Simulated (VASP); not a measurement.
# Li2ClF (R-3m) in VASP: G0W0 quasiparticle levels with r2SCAN

Aim: the G0W0 quasiparticle levels of Li2ClF with r2SCAN.

Everything below comes from runs of VASP 6.6.1. Logs are shortened: lines on timing, memory, paths and dates and some standing lists are left out, and cuts for length are marked.

### Step 1. The cell of the first run

It takes space group R-3m (No. 166, trigonal). The conventional cell has a = 3.288 Å, b = 3.288 Å, c = 15.791 Å, α = 90.00°, β = 90.00°, γ = 120.00°. F (site symmetry -3m) has 6 Li at 2.20 Å within 2.9 Å. Within 3.3 Å of Cl (site symmetry -3m) lie 6 Li at 2.44 Å and 6 F at 3.24 Å and 6 Cl at 3.29 Å. Within 3.0 Å of Li (site symmetry 3m) lie 3 F at 2.20 Å and 3 Cl at 2.44 Å and 3 Li at 2.91 Å.

### Step 2. G0W0 quasiparticle levels, r2SCAN

Contents of POSCAR:

```
Li2ClF
1.0
    1.6438003704      0.9490485862      5.2637591382
   -1.6438003704      0.9490485862      5.2637591382
    0.0000000000     -1.8980971728      5.2637591381
F Cl Li
1 1 2
Direct
    1.0000000000      0.0000000000      0.0000000000
    0.5000000000      0.5000000000      0.5000000000
    0.2633593306      0.2633593306      0.2633593306
    0.7366406694      0.7366406694      0.7366406694
```

Contents of INCAR.step1:

```
PREC = Accurate
ENCUT = 500
EDIFF = 1E-8
ISMEAR = 0
SIGMA = 0.01
LREAL = F
LASPH = T
NELM = 60
ALGO = Normal
LWAVE = T
LCHARG = F
METAGGA = R2SCAN
LMIXTAU = T
```

Contents of INCAR.step2:

```
PREC = Accurate
ENCUT = 500
EDIFF = 1E-8
ISMEAR = 0
SIGMA = 0.01
LREAL = F
LASPH = T
NELM = 1
ALGO = Exact
LWAVE = T
LCHARG = F
METAGGA = R2SCAN
LMIXTAU = T
NBANDS = 193
LOPTICS = T
ISTART = 1
```

Contents of INCAR.step3:

```
PREC = Accurate
ENCUT = 500
EDIFF = 1E-8
ISMEAR = 0
SIGMA = 0.01
LREAL = F
LASPH = T
ALGO = EVGW0
LWAVE = F
LCHARG = F
METAGGA = R2SCAN
LMIXTAU = T
NELMGW = 1
NBANDS = 193
ENCUTGW = 140.0
NOMEGA = 96
PRECFOCK = Fast
ISTART = 1
NBANDSGW = 16
OMEGAMAX = 20
```

Contents of KPOINTS:

```
regular mesh
0
Gamma
  4 4 4
```

Potentials or basis: VASP PAW PBE potentials, release 64 (F_GW, Cl_GW, Li_GW).

The run is started by

```
$ cat potpaw_PBE.64/F_GW/POTCAR potpaw_PBE.64/Cl_GW/POTCAR potpaw_PBE.64/Li_GW/POTCAR > POTCAR
$ cp INCAR.step1 INCAR
$ mpirun -np 1 vasp_std > vasp.out
$ cp INCAR.step2 INCAR
$ mpirun -np 1 vasp_std > vasp.out
$ cp INCAR.step3 INCAR
$ mpirun -np 1 vasp_std > vasp.out
```

OUTCAR:

```text
PREC = Accurate
   ENCUT = 500
   EDIFF = 1E-8
   ISMEAR = 0
   LREAL = F
   LASPH = T
   METAGGA = R2SCAN
   NELMGW = 1
   ENCUTGW = 140.0
   PRECFOCK = Fast
   ISTART = 1

 ion  position               nearest neighbor table
   1  0.000  0.000  0.000-   4 2.20   3 2.20   4 2.20   4 2.20   3 2.20   3 2.20
   2  0.500  0.500  0.500-   3 2.44   4 2.44   3 2.44   3 2.44   4 2.44   4 2.44
   3  0.263  0.263  0.263-   1 2.20   1 2.20   1 2.20   2 2.44   2 2.44   2 2.44   4 2.91   4 2.91
                             4 2.91
   4  0.737  0.737  0.737-   1 2.20   1 2.20   1 2.20   2 2.44   2 2.44   2 2.44   3 2.91   3 2.91
                             3 2.91

  LATTYP: Found a trigonal (rhomboedric) cell.
 ALAT       =     5.5955279592
 COS(alpha) =     0.8273979286

  Lattice vectors:

 A1 = (   1.6438003704,   0.9490485862,   5.2637591382)
 A2 = (  -1.6438003704,   0.9490485862,   5.2637591382)
 A3 = (   0.0000000000,  -1.8980971728,   5.2637591381)

Analysis of symmetry for initial positions (statically):
=====================================================================
 Subroutine PRICEL returns:
 Original cell was already a primitive cell.

 Routine SETGRP: Setting up the symmetry group for a
 trigonal (rhombohedral) supercell.

 Subroutine GETGRP returns: Found 12 space group operations
 (whereof 12 operations were pure point group operations)
 out of a pool of 12 trial point group operations.

The static configuration has the point symmetry D_3d.

Analysis of symmetry for dynamics (positions and initial velocities):
=====================================================================
 Subroutine PRICEL returns:
 Original cell was already a primitive cell.

 Routine SETGRP: Setting up the symmetry group for a
 trigonal (rhombohedral) supercell.

 Subroutine GETGRP returns: Found 12 space group operations
 (whereof 12 operations were pure point group operations)
 out of a pool of 12 trial point group operations.

The dynamic configuration has the point symmetry D_3d.

 Subroutine INISYM returns: Found 12 space group operations
 (whereof 12 operations are pure point group operations),
 and found     1 'primitive' translations

----------------------------------------------------------------------------------------

                                     Primitive cell

  volume of cell :      49.2703

  direct lattice vectors                    reciprocal lattice vectors
     1.643800370  0.949048586  5.263759138     0.304173189  0.175614472  0.063326099
    -1.643800370  0.949048586  5.263759138    -0.304173189  0.175614472  0.063326099
     0.000000000 -1.898097173  5.263759138     0.000000000 -0.351228945  0.063326099

  length of vectors
     5.595527959  5.595527959  5.595527959     0.356892093  0.356892093  0.356892093

  position of ions in fractional coordinates (direct lattice)
     0.000000000  0.000000000  0.000000000
     0.500000000  0.500000000  0.500000000
     0.263359331  0.263359331  0.263359331
     0.736640669  0.736640669  0.736640669

  ion indices of the primitive-cell ions
   primitive index   ion index
                 1           1
                 2           2
                 3           3
                 4           4

----------------------------------------------------------------------------------------

 KPOINTS: regular mesh

Automatic generation of k-mesh.
 Grid dimensions read from file:
 generate k-points for:    4    4    4

 Generating k-lattice:

  Cartesian coordinates                     Fractional coordinates (reciprocal lattice)
     0.076043297  0.043903618  0.015831525     0.250000000 -0.000000000  0.000000000
    -0.076043297  0.043903618  0.015831525    -0.000000000  0.250000000  0.000000000
     0.000000000 -0.087807236  0.015831525     0.000000000  0.000000000  0.250000000

  Length of vectors
     0.089223023  0.089223023  0.089223023

  Shift w.r.t. Gamma in fractional coordinates (k-lattice)
     0.000000000  0.000000000  0.000000000

 Subroutine IBZKPT returns following result:
 ===========================================

 Found     13 irreducible k-points:

 Following reciprocal coordinates:
            Coordinates               Weight
  0.000000  0.000000  0.000000      1.000000
  0.250000 -0.000000  0.000000      6.000000
  0.500000 -0.000000  0.000000      3.000000
  0.250000  0.250000  0.000000      6.000000
  0.500000  0.250000 -0.000000     12.000000
 -0.250000  0.250000  0.000000      6.000000
  0.500000  0.500000  0.000000      3.000000
  0.250000  0.250000  0.250000      2.000000
  0.500000  0.250000  0.250000      6.000000
 -0.250000  0.250000  0.250000      6.000000
  0.500000  0.500000  0.250000      6.000000
 -0.250000  0.500000  0.250000      6.000000
  0.500000  0.500000  0.500000      1.000000
   k-points           NKPTS =     13   k-points in BZ     NKDIM =     64   number of bands    NBANDS=    193
   number of dos      NEDOS =    301   number of ions     NIONS =      4
   total plane-waves  NPLWV =  74088
   dimension x,y,z NGX =    42 NGY =   42 NGZ =   42
   dimension x,y,z NGXF=    84 NGYF=   84 NGZF=   84
   ions per type =               1   1   2
   NGX,Y,Z   is equivalent  to a cutoff of  12.48, 12.48, 12.48 a.u.
   NGXF,Y,Z  is equivalent  to a cutoff of  24.96, 24.96, 24.96 a.u.
 SYSTEM =  unknown system
   PREC   = accura    normal or accurate (medium, high low for compatibility)
   ISTART =      1    job   : 0-new  1-cont  2-samecut
   ICHARG =      0    charge: 1-file 2-atom 10-const
   ISPIN  =      1    spin polarized calculation?
   LNONCOLLINEAR =      F non collinear calculations
   LSORBIT =      F    spin-orbit coupling
   LASPH  =      T    aspherical Exc in radial PAW
   ENCUT  =  500.0 eV  36.75 Ry    6.06 a.u.  10.20 10.20 10.20*2*pi/ulx,y,z
   NELM   =     60;   NELMIN=  2; NELMDL=  0     # of ELM steps
   EDIFF  = 0.1E-07   stopping-criterion for ELM
   LREAL  =      F    real-space projection
   EDIFFG = 0.1E-06   stopping-criterion for IOM
   NSW    =      0    number of steps for IOM
   IBRION =     -1    ionic relax: 0-MD 1-quasi-New 2-CG
   NFREE  =      0    steps in history (QN), initial steepest desc. (CG)
   ISIF   =      0    stress and relaxation
   ISYM   =      3    0-nonsym 1-usesym 2-fastsym
   POTIM  = 0.5000    time-step for ionic-motion
   TEBEG  =    0.0;   TEEND  =   0.0 temperature during run
   PSTRESS=    0.0 pullay stress
   NELECT =      16.0000    total number of electrons
   NUPDOWN=      -1.0000    fix difference up-down
   EMIN   =  10.00;   EMAX   =-10.00  energy-range for DOS
   EFERMI =   0.00;   METHOD = LEGACY
   ISMEAR =     0;   SIGMA  =   0.01  broadening in eV -4-tet -1-fermi 0-gaus
   EFERMI_NEDOS =   21; number of points for ismear=-14 and -15
   IALGO  =     38    algorithm
   IMIX   =      4    mixing-type and parameters
     AMIX     =   0.40;   BMIX     =  1.00
     AMIX_MAG =   1.60;   BMIX_MAG =  1.00
  volume/ion in A,a.u.               =      12.32        83.12
  Fermi-wavevector in a.u.,A,eV,Ry     =   1.125261  2.126435 17.227862  1.266212
  Thomas-Fermi vector in A             =   2.261937
   LORBIT       =      0    0 simple, 1 ext, 2 COOP (PROOUT), +10 PAW based schemes
   METAGGA = R2SCAN    functional components
   LHFCALC =     T    Hartree Fock is set to
   PRECFOCK=fast      Normal, Fast or Accurate (Low or Medium for compatibility)
   ENCUT4O =  -1.0   cutoff for four orbital integrals eV
   NKREDX  =     1    reduce k-point grid by
   NKREDY  =     1    reduce k-point grid by
   NKREDZ  =     1    reduce k-point grid by
   AEXX    =    1.0000 exact exchange contribution
   HFSCREEN=    0.0000 screening length (either q_TF or 0.3 A-1)
   HFSCREENC=   0.0000 screening length for correlation (either q_TF or 0.3 A-1)
   ENCUTFOCK=  -1.0 apply spherical cutoff to Coloumb kernel
   IVDW    =     0    specifies the selected vdW correction
   LEPSILON=     F    determine dielectric tensor
   LRPA    =     F    only Hartree local field effects (RPA)
   LRPAFORCE           =     F    calculate RPA forces
   ENCUTGW             = 140.0    cutoff for response function in eV
   ENCUTGWSOFT         = 112.0    soft cutoff for Coulomb kernel in GW response function in eV
   ENCUTLF             =  -1.0    cutoff for local field effects
   NELMGW              =     1    number of iterations in solving QP/BSE equation
   NELMHF              =     1    number of iterations in the inner HF iteration
   NKREDLFX            =     1    NKREDLFY  =   1   NKREDLFZ  =   1
 non-spin polarized calculation
 Gauss-broadening in eV      SIGMA  =   0.01
  energy-cutoff  :      500.00
  volume of cell :       49.27
 maximum number of plane-waves:      1262
 NGX is ok and might be reduce to    42
  NGX = 24; NGY = 24; NGZ = 24
   NGX = 21   NGY = 21   NGZ = 21
 maximum number of plane-waves:       191
 NGX is ok and might be reduce to    24

 QP shifts <psi_nk| G(iteration)W_0 |psi_nk>: iteration 1
 for sc-GW calculations column KS-energies equals QP-energies in previous step
 and V_xc(KS)=  KS-energies - (<T + V_ion + V_H > + <T+V_H+V_ion>^1  + <V_x>^1)

 k-point   1 :       0.0000    0.0000    0.0000
  band No.  KS-energies  QP-energies   sigma(KS)   V_xc(KS)     V^pw_x(r,r')   Z            occupation Imag(sigma)

      1     -23.6220     -26.6291     -28.2479     -24.8035     -36.9930       0.8730       2.0000       1.1514
      2     -15.4149     -16.1144     -16.8104     -15.9068     -24.3427       0.7741       2.0000       1.5379
      3      -4.9324      -7.0286     -19.9203     -17.2794     -23.7760       0.7938       2.0000       0.0489
      4      -3.6621      -5.4439     -24.9168     -22.6655     -29.6901       0.7914       2.0000       0.0438
      5      -3.6621      -5.4439     -24.9168     -22.6655     -29.6901       0.7914       2.0000       0.0438
      6      -2.2456      -3.9100     -20.6845     -18.6350     -23.8265       0.8121       2.0000       0.0304
[... 8 lines left out ...]
     15      13.7751      15.2054      -8.0964      -9.7859      -4.2601       0.8466       0.0000      -0.0556
     16      14.2454      15.6155      -7.6181      -9.2446      -3.7407       0.8424       0.0000      -0.0661

 k-point   2 :       0.2500   -0.0000    0.0000
  band No.  KS-energies  QP-energies   sigma(KS)   V_xc(KS)     V^pw_x(r,r')   Z            occupation Imag(sigma)

      1     -23.5662     -26.6752     -28.3316     -24.9085     -37.0875       0.9082       2.0000       1.1694
      2     -15.0202     -15.5952     -16.9306     -16.1179     -24.4404       0.7075       2.0000       1.3307
      3      -4.5746      -6.6000     -20.9137     -18.3582     -24.9729       0.7925       2.0000       0.0473
      4      -4.3099      -6.2430     -23.4101     -20.9641     -27.9898       0.7903       2.0000       0.0451
      5      -3.8145      -5.6331     -24.6342     -22.3366     -29.3817       0.7916       2.0000       0.0440
      6      -2.7328      -4.6078     -16.5178     -14.2270     -18.6413       0.8185       2.0000       0.0251
[... 8 lines left out ...]
     15      13.8186      15.1544      -7.9945      -9.5831      -4.0733       0.8409       0.0000      -0.0582
     16      14.7080      16.0018      -7.6314      -9.1859      -3.6673       0.8323       0.0000      -0.0726
[... 188 lines left out ...]
      5      -4.1941      -6.0999     -23.7709     -21.3591     -28.4344       0.7902       2.0000       0.0455
      6      -3.1214      -4.9393     -20.5363     -18.2751     -24.0014       0.8040       2.0000       0.0352
[... 8 lines left out ...]
     15      13.9791      15.1940      -7.1185      -8.5654      -3.4345       0.8397       0.0000      -0.0641
     16      15.0152      16.1451      -7.1172      -8.4808      -3.1835       0.8286       0.0000      -0.0814

 k-point  13 :       0.5000    0.5000    0.5000
  band No.  KS-energies  QP-energies   sigma(KS)   V_xc(KS)     V^pw_x(r,r')   Z            occupation Imag(sigma)

      1     -23.6215     -26.6525     -28.2586     -24.8135     -37.0032       0.8798       2.0000       1.1547
      2     -15.4430     -16.1369     -16.7638     -15.8515     -24.2973       0.7606       2.0000       1.5383
      3      -3.9715      -5.8725     -24.0372     -21.6218     -28.8993       0.7870       2.0000       0.0485
      4      -3.6612      -5.4415     -24.9309     -22.6818     -29.7090       0.7916       2.0000       0.0437
      5      -3.6612      -5.4415     -24.9309     -22.6818     -29.7090       0.7916       2.0000       0.0437
      6      -3.4955      -5.4281     -15.9096     -13.5521     -17.9638       0.8198       2.0000       0.0279
[... 8 lines left out ...]
     15      14.0917      15.0826      -5.3044      -6.4671      -1.6253       0.8522       0.0000      -0.0598
     16      14.1717      15.0324      -7.4513      -8.4879      -3.3383       0.8303       0.0000      -0.0708
```

Wall time 18 min (1 thread of Intel Xeon Platinum 8488C (Sapphire Rapids), shared host); peak memory 0.73 GiB.

Results:

```yaml
Quasiparticle_gap: 8.18 eV
Least_direct_quasiparticle_gap: 8.18 eV
Band_gap_of_the_starting_levels_on_the_mesh: 5.54 eV
Least_direct_gap_of_the_starting_levels_on_the_mesh: 5.54 eV
```

Caveat: the k points lie up to 0.56 Å⁻¹ apart; bands, screening cutoff and mesh are small and nothing is extrapolated, so the quasiparticle values aren't converged.
